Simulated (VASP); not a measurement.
Method: LDA (Ceperley-Alder, Perdew-Zunger), VASP's LDA PAW potentials (set 64) (plane waves; VASP 6.6.1).

VASP ran on this input.

### INCAR
```
# general
SYSTEM =CsBr
PREC   =Accurate
ENCUT  =300
LREAL  =F   # projection in real space or not
LASPH  =T   # aspherical one-centre terms

# electronic loop
EDIFF  =1E-6   # SCF stop (eV)
NELM   =100   # most electronic steps
ALGO   =Normal
LMAXMIX=4   # l cut-off of mixed one-centre charges

# smearing
ISMEAR =1
SIGMA  =0.272   # width (eV)

# ions
ISIF   =2

# output
LWAVE  =F
LCHARG =F
```

File POSCAR:
```
CsBr
1
    4.3515740000     0.0000000000     0.0000000000
    0.0000000000     6.1540540000     0.0000000000
    0.0000000000     0.0000000000    31.0586930000
Cs Br
2 2
Direct
  0.0000000000   0.9285710000   0.4507590000
  0.0000000000   0.4285710000   0.5492410000
  0.5000000000   0.4285710000   0.4507590000
  0.5000000000   0.9285710000   0.5492410000
```

**KPOINTS**
```
kpoints
0
gamma
4 3 1
0 0 0
```

POTCAR, in this order: Cs_sv Br (LDA.64 set). Program: vasp_std.

The cell holds a wide vacuum, so values per volume refer to the whole cell. Unless said otherwise, spin-orbit coupling is left out, though it shifts the bands of the heavy elements here.

Problem. Predict the energy per atom (σ→0), largest force, band gap (on the k-mesh).

Solution. 
| Item | Value |
|---|---|
| energy per atom (σ→0) | -306.2 kJ/mol of atoms |
| band gap (on the k-mesh) | 3.71 eV |
| largest force | 0.257 eV/Å |

### OSZICAR
```
...
DAV:  17    -0.126761011970E+02   -0.17526E-03   -0.15319E-05   252   0.131E-02    0.160E-03
DAV:  18    -0.126761719421E+02   -0.70745E-04   -0.51077E-06   240   0.703E-03    0.205E-03
DAV:  19    -0.126762161272E+02   -0.44185E-04   -0.40003E-06   200   0.610E-03    0.793E-04
DAV:  20    -0.126762383669E+02   -0.22240E-04   -0.97977E-07   212   0.314E-03    0.610E-04
DAV:  21    -0.126762434283E+02   -0.50614E-05   -0.87801E-08   188   0.123E-03    0.330E-04
DAV:  22    -0.126762487684E+02   -0.53401E-05   -0.97309E-08   168   0.109E-03    0.168E-04
DAV:  23    -0.126762497105E+02   -0.94211E-06   -0.20823E-08   188   0.632E-04
   1 F= -.12676250E+02 E0= -.12694019E+02  d E =0.533065E-01
```

The cell is a slab two atomic layers thick, cut from ordinary CsCl-type CsBr and not relaxed, so its values aren't those of the bulk crystal. The smearing is broad for an insulator: it leaves the top valence states with occupations off full, which slightly shifts the energy.
